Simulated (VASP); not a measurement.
# ScAg3 (Fm-3m) in VASP: notebook

The runs below take ScAg3 through single point, relaxation of cell and atoms, with PBEsol.

Everything below comes from runs of VASP 6.6.1. Logs are shortened: lines on timing, memory, paths and dates and some standing lists are left out, and cuts for length are marked.

### Step 1. The cell of the first run

Symmetry: Fm-3m, No. 225, cubic system. The conventional cell has a = 6.566 Å, b = 6.566 Å, c = 6.566 Å, α = 90.00°, β = 90.00°, γ = 90.00°. Within 3.7 Å of Sc (site symmetry m-3m) lie 14 Ag at 2.84 to 3.28 Å. Ag (site symmetry m-3m) has 8 Ag at 2.84 Å and 6 Sc at 3.28 Å within 3.7 Å. Within 3.7 Å of Ag (site symmetry -43m) lie 4 Sc at 2.84 Å and 10 Ag at 2.84 to 3.28 Å.

### Step 2. Single point, PBEsol

Contents of INCAR:

```
PREC = Accurate ; ENCUT = 520
EDIFF = 1E-7 ; ISMEAR = -1
SIGMA = 0.1 ; LREAL = F
LASPH = T ; NELM = 80
ALGO = Normal ; ISIF = 2
LWAVE = F ; LCHARG = T
GGA = PS ; LELF = T
LVHAR = T ; NBANDS = 30
```

Contents of KPOINTS:

```
Automatic mesh
0
Gamma
  6 6 6
```

Contents of POSCAR:

```
ScAg3
1.0
    0.0000000000      3.2831543743      3.2831543743
    3.2831543743      0.0000000000      3.2831543743
    3.2831543743      3.2831543743      0.0000000000
Sc Ag
1 3
Direct
    0.0000000000      0.0000000000      0.0000000000
    0.5000000000      0.5000000000      0.5000000000
    0.2500000000      0.2500000000      0.2500000000
    0.7500000000      0.7500000000      0.7500000000
```

Potentials or basis: VASP PAW PBE potentials, release 64 (Sc_sv, Ag).

The run is started by

```sh
> cat potpaw_PBE.64/Sc_sv/POTCAR potpaw_PBE.64/Ag/POTCAR > POTCAR
> mpirun -np 1 vasp_std > vasp.out
```

OUTCAR:

```text
PREC = Accurate
   ENCUT = 520
   EDIFF = 1E-7
   ISMEAR = -1
   LREAL = F
   LASPH = T
   NELM = 80
   ISIF = 2
   GGA = PS

 ion  position               nearest neighbor table
   1  0.000  0.000  0.000-   4 2.84   4 2.84   4 2.84   3 2.84   4 2.84   3 2.84   3 2.84   3 2.84
                             2 3.28   2 3.28   2 3.28   2 3.28   2 3.28   2 3.28
   2  0.500  0.500  0.500-   3 2.84   3 2.84   3 2.84   3 2.84   4 2.84   4 2.84   4 2.84   4 2.84
                             1 3.28   1 3.28   1 3.28   1 3.28   1 3.28   1 3.28
   3  0.250  0.250  0.250-   1 2.84   1 2.84   1 2.84   1 2.84   2 2.84   2 2.84   2 2.84   2 2.84
                             4 3.28   4 3.28   4 3.28   4 3.28   4 3.28   4 3.28
   4  0.750  0.750  0.750-   2 2.84   2 2.84   2 2.84   1 2.84   2 2.84   1 2.84   1 2.84   1 2.84
                             3 3.28   3 3.28   3 3.28   3 3.28   3 3.28   3 3.28

  LATTYP: Found a face centered cubic cell.
 ALAT       =     6.5663087486

  Lattice vectors:

 A1 = (   0.0000000000,   3.2831543743,   3.2831543743)
 A2 = (   3.2831543743,   0.0000000000,   3.2831543743)
 A3 = (   3.2831543743,   3.2831543743,   0.0000000000)

Analysis of symmetry for initial positions (statically):
=====================================================================
 Subroutine PRICEL returns:
 Original cell was already a primitive cell.

 Routine SETGRP: Setting up the symmetry group for a
 face centered cubic supercell.

 Subroutine GETGRP returns: Found 48 space group operations
 (whereof 48 operations were pure point group operations)
 out of a pool of 48 trial point group operations.

The static configuration has the point symmetry O_h .

Analysis of symmetry for dynamics (positions and initial velocities):
=====================================================================
 Subroutine PRICEL returns:
 Original cell was already a primitive cell.

 Routine SETGRP: Setting up the symmetry group for a
 face centered cubic supercell.

 Subroutine GETGRP returns: Found 48 space group operations
 (whereof 48 operations were pure point group operations)
 out of a pool of 48 trial point group operations.

The dynamic configuration has the point symmetry O_h .

 Subroutine INISYM returns: Found 48 space group operations
 (whereof 48 operations are pure point group operations),
 and found     1 'primitive' translations

----------------------------------------------------------------------------------------

[... 86 lines left out ...]
   NELM   =     80;   NELMIN=  2; NELMDL= -5     # of ELM steps
   EDIFF  = 0.1E-06   stopping-criterion for ELM
   LREAL  =      F    real-space projection
   EDIFFG = 0.1E-05   stopping-criterion for IOM
   NSW    =      0    number of steps for IOM
   IBRION =     -1    ionic relax: 0-MD 1-quasi-New 2-CG
   NFREE  =      0    steps in history (QN), initial steepest desc. (CG)
   ISIF   =      2    stress and relaxation
   ISYM   =      2    0-nonsym 1-usesym 2-fastsym
   POTIM  = 0.5000    time-step for ionic-motion
   TEBEG  =    0.0;   TEEND  =   0.0 temperature during run
   PSTRESS=    0.0 pullay stress
   NELECT =      44.0000    total number of electrons
   NUPDOWN=      -1.0000    fix difference up-down
   EMIN   =  10.00;   EMAX   =-10.00  energy-range for DOS
   EFERMI =   0.00;   METHOD = LEGACY
   ISMEAR =    -1;   SIGMA  =   0.10  broadening in eV -4-tet -1-fermi 0-gaus
   EFERMI_NEDOS =   21; number of points for ismear=-14 and -15
   IALGO  =     38    algorithm
   IMIX   =      4    mixing-type and parameters
     AMIX     =   0.40;   BMIX     =  1.00
     AMIX_MAG =   1.60;   BMIX_MAG =  1.00
  volume/ion in A,a.u.               =      17.69       119.41
  Fermi-wavevector in a.u.,A,eV,Ry     =   1.397197  2.640320 26.560755  1.952160
  Thomas-Fermi vector in A             =   2.520477
   LORBIT       =      0    0 simple, 1 ext, 2 COOP (PROOUT), +10 PAW based schemes
   GGA     = PS    functional components
   LHFCALC =     F    Hartree Fock is set to
   AEXX    =    0.0000 exact exchange contribution
   IVDW    =     0    specifies the selected vdW correction
   LEPSILON=     F    determine dielectric tensor
   LRPA    =     F    only Hartree local field effects (RPA)
 non-spin polarized calculation
  energy-cutoff  :      520.00
  volume of cell :       70.78
 maximum number of plane-waves:      1932
 NGX is ok and might be reduce to    36
   NGX = 17   NGY = 17   NGZ = 17

 number of electron      44.0000001 magnetization

 Free energy of the ion-electron system (eV)
  ---------------------------------------------------
  ext. energy  EPLUGINS =         0.00000000
  ---------------------------------------------------
  free energy    TOTEN  =       -17.38125898 eV

  energy without entropy =      -17.29439504  energy(sigma->0) =      -17.33782701

 E-fermi :   7.6736     XC(G=0): -12.0259

 val. band max:        7.6648343416   @ k =   0.5000   0.3333   0.0000
 cond. band min:       7.6969947795   @ k =   0.3333   0.3333   0.0000
 fundamental gap:      0.0321604380
 Fermi energy:         7.6736418882

 k-point     1 :       0.0000    0.0000    0.0000
  band No.  band energies     occupation
      1     -42.1331      2.00000
      2     -20.8571      2.00000
      3     -20.8571      2.00000
      4     -20.8571      2.00000
      5       0.0814      2.00000
      6       1.3940      2.00000
[... 517 lines left out ...]
     29      14.3764      0.00000
     30      14.4232      0.00000

------------------------ aborting loop because EDIFF is reached ----------------------------------------

  FORCE on cell =-STRESS in cart. coord.  units (eV):
  Direction    XX          YY          ZZ          XY          YZ          ZX
  --------------------------------------------------------------------------------------
  -------------------------------------------------------------------------------------
  Total       -0.0192469     -0.0192469     -0.0192469     -0.0000000      0.0000000      0.0000000
  in kB       -0.4356804     -0.4356804     -0.4356804     -0.0000000      0.0000000      0.0000000
  external PRESSURE =      -0.4356804 kB  Pullay stress =       0.0000000 kB

 VOLUME and BASIS-vectors are now :
 -----------------------------------------------------------------------------
  energy-cutoff  :      520.00
  volume of cell :       70.78
      direct lattice vectors                 reciprocal lattice vectors
     0.000000000  3.283154374  3.283154374    -0.152292565  0.152292565  0.152292565
     3.283154374  0.000000000  3.283154374     0.152292565 -0.152292565  0.152292565
     3.283154374  3.283154374  0.000000000     0.152292565  0.152292565 -0.152292565

 POSITION                                       TOTAL-FORCE (eV/Angst)
 -----------------------------------------------------------------------------------
      0.00000      0.00000      0.00000         0.000000     -0.000000     -0.000000
      3.28315      3.28315      3.28315         0.000000     -0.000000     -0.000000
      1.64158      1.64158      1.64158        -0.000000      0.000000      0.000000
      4.92473      4.92473      4.92473         0.000000     -0.000000     -0.000000
 -----------------------------------------------------------------------------------
    total drift:                                0.000000      0.000000      0.000000

  FREE ENERGIE OF THE ION-ELECTRON SYSTEM (eV)
  ---------------------------------------------------
  free  energy   TOTEN  =       -17.3812589763 eV

  energy  without entropy=      -17.2943950412  energy(sigma->0) =      -17.33782701
```

Run time: 23 s. Hardware: 1 thread of Intel Xeon 6975P-C (Granite Rapids), shared host; peak memory 0.21 GiB.

What came out:

| Quantity | Value |
| --- | --- |
| Free energy | -17.3813 eV |
| Pressure | 0.0 GPa |
| Band gap on the k mesh | zero (bands 22 and 23 overlap by 1.74 eV) |

Caveat: the PAW data sets were made with another functional, which shifts forces and pressure a little.

### Step 3. Relaxation of cell and atoms, PBEsol

Contents of INCAR:

```
SYSTEM = ScAg3
PREC = Accurate
ENCUT = 600
EDIFF = 1E-7
ISMEAR = -1
SIGMA = 0.1
LREAL = .FALSE.
LASPH = .TRUE.
NELM = 100
ALGO = Normal
ISIF = 3
LWAVE = .FALSE.
LCHARG = .FALSE.
GGA = PS
IBRION = 2
NSW = 80
EDIFFG = -0.03
```

Contents of KPOINTS:

```
Automatic mesh
0
G
  6 6 6
  0 0 0
```

POSCAR is that of step 2.

Potentials or basis: VASP PAW PBE potentials, release 64 (Sc_sv, Ag).

The run is started by

```sh
> cat potpaw_PBE.64/Sc_sv/POTCAR potpaw_PBE.64/Ag/POTCAR > POTCAR
> mpirun -np 1 vasp_std > vasp.out
```

Run time: 28 s. Hardware: 1 thread of Intel Xeon 6975P-C (Granite Rapids), shared host; peak memory 0.24 GiB.

It converged, with:

```
Free energy             : -17.3819 eV
Pressure after relaxing : 0.0 GPa
Band gap on the k mesh  : zero (bands 22 and 23 overlap by 1.74 eV)
```

Final structure:
```
Sc Ag
1.0
     0.00000    3.28315    3.28315
     3.28315    0.00000    3.28315
     3.28315    3.28315    0.00000
Sc Ag
1 3
Cartesian
  0.0000 0.0000 0.0000
  3.2832 3.2832 3.2832
  1.6416 1.6416 1.6416
  4.9247 4.9247 4.9247
```

Levels at points of the mesh, in eV from the Fermi level:
| k point | band 19 | band 20 | band 21 | band 22 | band 23 | band 24 | band 25 | band 26 |
| --- | --- | --- | --- | --- | --- | --- | --- | --- |
| (0.00, 0.00, 0.00) | -3.85 | -3.85 | 0.65 | 0.65 | 0.65 | 2.08 | 2.08 | 4.78 |
| (0.50, 0.00, 0.00) | -3.66 | -3.66 | -2.74 | 0.33 | 0.33 | 1.78 | 1.81 | 1.81 |
| (0.50, 0.50, 0.00) | -3.70 | -2.72 | -2.26 | -0.11 | -0.11 | -0.11 | 1.81 | 1.90 |

Caveat: the relaxation stopped at its first step, so nothing moved; the PAW data sets were made with another functional, which shifts forces and pressure a little.

The gap in the log of VASP goes by the Fermi energy; the results here count the filled bands.